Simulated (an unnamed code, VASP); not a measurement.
# Cross-check of Si27C26 (V_C) between VASP and the unnamed code, part 2 of 2

Aim: how closely do two programs agree when they are given the same cell, functional and k mesh? Of the first pair: The structure shown is the start of the unnamed-code relaxation below; VASP solves that cell, so the two are compared at the walk's first step.

VASP 6.6.1 and the unnamed code.

So far. Step 3 (VASP: single point, r2SCAN, start cell, pair 1): The run ends at a pressure of -6.59 GPa, with forces up to 2.1 eV/Å.

## 4. Side by side

Known differences besides the potentials themselves: VASP starts from the moments at which the unnamed code ended; VASP keeps PBE cores, the unnamed code makes them for the functional; fixed occupations in the unnamed code, narrow Gaussian smearing in VASP; the cutoff is 500 eV in the unnamed code and 580 eV in VASP (PREC = Accurate, projectors in real space). Total energies have different zeros and are not compared.

Forces on 10 of the 53 atoms, those with the largest forces and the largest differences (eV/Å; atoms numbered as in POSCAR):

```tsv
atom	unnamed code x, y, z	VASP x, y, z
Si1	0.485, 0.345, -0.750	0.495, 0.252, -0.670
Si4	1.142, 0.602, -1.327	1.112, 0.587, -1.310
Si10	1.091, 1.279, 0.848	1.083, 1.241, 0.861
Si19	0.544, 1.050, -0.863	0.579, 0.971, -0.789
Si24	1.810, -0.015, 0.584	1.816, -0.034, 0.633
Si26	1.235, 1.560, -0.672	1.285, 1.527, -0.653
C28	-0.480, -1.655, -0.746	-0.482, -1.631, -0.755
C34	-0.791, 0.243, 0.676	-0.808, 0.323, 0.602
C39	-0.549, -1.864, 0.052	-0.548, -1.834, 0.044
C51	-0.619, -1.637, 1.189	-0.644, -1.578, 1.133
```

The forces differ by 39 meV/Å r.m.s., which is 4.8 % of the r.m.s. force of 0.824 eV/Å (both taken over all components). Moments aren't recorded for both runs of this pair, so they may hold unlike magnetic states. The cell carries a charge of +2 e against a uniform background, so its pressure also hangs on how the neutralising background is counted, and in a defect's cell a gap may be the spacing between its levels.

## 5. The unnamed code: relaxation, r2SCAN

This run makes the geometry at which the two programs are then compared.

The structure compared here is the end of the unnamed-code relaxation.

This is the run of step 2 again, met here at its other cell.

## 6. VASP: single point, r2SCAN, relaxed atoms in a fixed cell, pair 2

The same cell, functional and mesh now go to VASP, with its own data sets.

File INCAR:

```
SYSTEM = Si27C26
PREC = Accurate
ENCUT = 580
EDIFF = 1E-06
NELM = 200
ISMEAR = 0
SIGMA = 0.01
LREAL = Auto
ALGO = Normal
METAGGA = R2SCAN
LASPH = .TRUE.
NELECT = 210
NBANDS = 144
ISPIN = 2
MAGMOM = 0 0.01 0 0.01 0.01 0 0 0 0 0.01 0.01 0 0.01 0.03 0.05 0 0.05 0 0 0 0 0 0.04 0 0 0 0 0.03 0.02 0.04 0.02 0.03 0.02 0.04 0.02 0.04 0.03 0.03 0.02 0.03 0.03 0.02 0.04 0.03 0.04 0.02 0.04 0.02 0.03 0.02 0.04 0.02 0.03
LORBIT = 11
LWAVE = .FALSE.
LCHARG = .FALSE.
ISIF = 2
ISYM = 0
NUPDOWN = 2
GGA_COMPAT = .FALSE.
LMIXTAU = .TRUE.
KPAR = 4
```

File POSCAR:

```
Si27C26
1.0
    0.0000000000      6.5348422400      6.5348422400
    6.5348422400      0.0000000000      6.5348422400
    6.5348422400      6.5348422400      0.0000000000
Si C
27 26
Direct
    0.9993748161      0.9997032077      0.0005094062
    0.9997203205      0.0005042913      0.3332907347
    0.9992321942      0.9997556081      0.6674041344
    0.9998074948      0.3326378056      0.0010313702
    0.9997614471      0.3323478815      0.3330099992
    0.9986380377      0.3327634645      0.6676948137
    0.9992766721      0.6665907889      0.0005568406
    0.9987844023      0.6668971396      0.3335656578
    0.9987058663      0.6669972285      0.6677140278
    0.3318909516      0.0004751054      0.0011355229
    0.3317091135      0.0003922447      0.3331082534
    0.3321999070      0.9991593210      0.6678496328
    0.3317385636      0.3323517037      0.0010295949
    0.3297233440      0.3293471987      0.3306513468
    0.3301454549      0.3315253163      0.6733102100
    0.3322361949      0.6669045542      0.0001689229
    0.3302853405      0.6731218081      0.3322617378
    0.3323107951      0.6668733345      0.6677366273
    0.6663224406      0.9996384644      0.0004159216
    0.6666790454      0.9989359196      0.3334678992
    0.6662344563      0.9995641472      0.6675899946
    0.6666522320      0.3326799103      0.9997145191
    0.6721111390      0.3310400829      0.3314702261
    0.6662966027      0.3328833843      0.6674598246
    0.6662802772      0.6668878028      0.0002670918
    0.6663766010      0.6667769362      0.3336599453
    0.6660542288      0.6663640490      0.6672127967
    0.0821095057      0.0830004672      0.0836173457
    0.0820757516      0.0831048309      0.4171981795
    0.0819392796      0.0831473697      0.7503396371
    0.0821411095      0.4165831766      0.0836579321
    0.0821610952      0.4170134183      0.4176395740
    0.0818333442      0.4170042548      0.7493083479
    0.0819746994      0.7497613092      0.0837367340
    0.0818971067      0.7487561086      0.4176206266
    0.0818400852      0.7497631622      0.7503804777
    0.4156657631      0.0830399985      0.0836488628
    0.4162193608      0.0824483864      0.4177870657
    0.4159448316      0.0830192634      0.7492350252
    0.4162081324      0.4169822233      0.0834318525
    0.4161606390      0.4172011876      0.7493798191
    0.4159602570      0.7485880003      0.0837731707
    0.4162083595      0.7490549744      0.4179097789
    0.4152067021      0.7497875799      0.7506135396
    0.7487083100      0.0830621574      0.0836447906
    0.7477928193      0.0827789595      0.4175643521
    0.7486381741      0.0830399343      0.7502621681
    0.7479293532      0.4169144218      0.0832693335
    0.7476953691      0.4171347603      0.4176899905
    0.7487439100      0.4164209710      0.7502278923
    0.7486705156      0.7496958672      0.0836161029
    0.7488464464      0.7496440187      0.4170274948
    0.7485491873      0.7497432786      0.7503592632
```

File KPOINTS:

```
Points of the shifted mesh
8
Reciprocal
 0.2500000000  0.2500000000  0.2500000000 1
 0.2500000000  0.2500000000  0.7500000000 1
 0.2500000000  0.7500000000  0.2500000000 1
 0.2500000000  0.7500000000  0.7500000000 1
 0.7500000000  0.2500000000  0.2500000000 1
 0.7500000000  0.2500000000  0.7500000000 1
 0.7500000000  0.7500000000  0.2500000000 1
 0.7500000000  0.7500000000  0.7500000000 1
```

The projector-augmented-wave data sets are Si and C (PBE family, release 64).

Started as:

```bash
mpirun -np 8 vasp_std
```

Numbers of over 12 decimals in the logs are rounded to 6 here.

The program printed:

```text
[banner, memory and clock lines left out]
running    8 mpi-ranks, on    1 nodes
[...]
[... a notice as in an earlier step ...]

 [... a notice as in an earlier step ...]

 LDA part: xc-table for (None), standard interpolation
 POSCAR, INCAR and KPOINTS ok, starting setup
[...]
entering main loop
       N       E                     dE             d eps       ncg     rms          rms(c)
DAV:   1     0.560639337279E+03    0.56064E+03   -0.10486E+05  4608   0.148E+03
DAV:   2    -0.522809975697E+03   -0.10834E+04   -0.10218E+04  5616   0.250E+02
DAV:   3    -0.600779193514E+03   -0.77969E+02   -0.76977E+02  5616   0.622E+01
DAV:   4    -0.602487358033E+03   -0.17082E+01   -0.17008E+01  5584   0.101E+01
DAV:   5    -0.602532584190E+03   -0.45226E-01   -0.45168E-01  5568   0.157E+00BRMIX: very serious problems
 the old and the new charge density differ
 old charge density:   212.00000 new  210.00000
BRMIX: very serious problems
 the old and the new charge density differ
 old charge density:   212.00000 new  210.00000
BRMIX: very serious problems
 the old and the new charge density differ
 old charge density:   212.00000 new  210.00000
BRMIX: very serious problems
 the old and the new charge density differ
 old charge density:   212.00000 new  210.00000
    0.469E+01
DAV:   6    -0.542865008627E+03    0.59668E+02   -0.14929E+02  5288   0.237E+01    0.265E+01
DAV:   7    -0.519235952202E+03    0.23629E+02   -0.11197E+01  5224   0.837E+00    0.117E+01
DAV:   8    -0.520713038893E+03   -0.14771E+01   -0.11320E+01  5376   0.845E+00    0.602E+00
DAV:   9    -0.523796695429E+03   -0.30837E+01   -0.26904E+00  5000   0.494E+00    0.247E+00
[...]
DAV:  18    -0.524226629384E+03   -0.34024E-05   -0.32837E-06  4224   0.560E-03    0.585E-03
DAV:  19    -0.524226630486E+03   -0.11015E-05   -0.25770E-06  3744   0.441E-03    0.493E-03
DAV:  20    -0.524226631322E+03   -0.83656E-06   -0.50046E-07  2752   0.220E-03
   1 F= -.52422663E+03 E0= -.52422529E+03  d E =-.267958E-02  mag=     2.0000
```

From OUTCAR (step 6):

```text
  FREE ENERGIE OF THE ION-ELECTRON SYSTEM (eV)
  ---------------------------------------------------
  free  energy   TOTEN  =      -524.2266313222 eV

  energy  without entropy=     -524.2239517454  energy(sigma->0) =     -524.22529153

 magnetization (x)
# of ion       s       p       d       tot
------------------------------------------
    1       -0.001   0.002   0.000   0.001
    2        0.005   0.005   0.000   0.010
    3       -0.001   0.001   0.000  -0.000
    4        0.005   0.005   0.000   0.010
    5        0.002   0.003   0.000   0.005
    6       -0.000   0.002   0.000   0.002
    7       -0.001   0.001   0.000  -0.000
    8       -0.001   0.002   0.000   0.002
    9       -0.000   0.003   0.000   0.002
   10        0.004   0.006   0.000   0.010
   11        0.002   0.003   0.000   0.005
   12       -0.001   0.002   0.000   0.002
   13        0.002   0.003   0.000   0.005
[...]
--------------------------------------------------
tot          0.164   0.863   0.000   1.027
```

The run ends at a pressure of -6.97 GPa, with forces up to 0.14 eV/Å.

## 7. Differences

What differs besides the data sets and the points named for the pairs above, as far as they apply: site moments are counted in spheres of each program's own size. Total energies have different zeros and are not compared.

The two programs side by side:

```tsv
quantity	unnamed code	VASP	difference
total moment, fixed by the input (μB)	2.00	2.00	0.00
moment on Si17 (μB)	0.05	0.09	-0.04
moment on Si15 (μB)	0.04	0.08	-0.04
moment on Si23 (μB)	0.04	0.08	-0.04
moment on Si14 (μB)	0.04	0.05	-0.02
```

Forces on 7 of the 53 atoms, those with the largest forces and the largest differences (eV/Å; atoms numbered as in POSCAR):

```tsv
atom	unnamed code x, y, z	VASP x, y, z
Si15	0.004, 0.003, -0.001	0.014, -0.004, -0.116
Si17	-0.007, 0.001, -0.003	0.019, -0.106, 0.010
Si21	0.004, 0.000, -0.001	-0.057, 0.004, -0.009
Si23	0.005, 0.000, 0.000	-0.139, 0.007, 0.008
Si25	0.001, -0.002, -0.002	-0.061, -0.017, 0.008
Si27	0.006, 0.001, -0.002	0.049, 0.004, 0.029
C40	0.003, 0.002, 0.001	0.004, 0.046, 0.014
```

The forces differ by 26 meV/Å r.m.s., where the r.m.s. force is 0.003 eV/Å in the unnamed code and 0.026 eV/Å in VASP: the atoms lie near their places of rest in the unnamed code, so a percentage would say little (all taken over all components). The cell carries a charge of +2 e against a uniform background, so its pressure also hangs on how the neutralising background is counted, and in a defect's cell a gap may be the spacing between its levels.

## 8. What came out

```yaml
r_m_s_force_difference_single_point_r2scan_start_cell_pair_1: 4.8 % of the r.m.s. force
r_m_s_force_difference_single_point_r2scan_relaxed_atoms_in_a_fixed_cell_pair_2: 26 meV/Å
```

In words: The r.m.s. force difference is 26 meV/Å (single point, r2SCAN, relaxed atoms in a fixed cell, pair 2), beyond the 12 meV/Å picked in this series as the mark of a large difference. What causes the difference of the single point, r2SCAN, start cell, pair 1 pair stays open here. What causes the difference of the single point, r2SCAN, relaxed atoms in a fixed cell, pair 2 pair stays open here. Such differences can come from data sets, numerical settings and the points named under the comparisons, not from the functional's error against experiment.

[Lines on the potential files, build, host, timing and source positions are cut from VASP's logs without a mark.]

[Logs are printed without paths, hosts, clocks, repeated set-up lines and the standing remarks that a program may print on its own settings, such as how far it seeks lower states.]

[Hosts, paths, dates, database ids (printed as entryN), source tags and the programs' standing remarks are cut or masked in the printed files.]

[VASP runs that did not converge can be left out without a line of their own.]
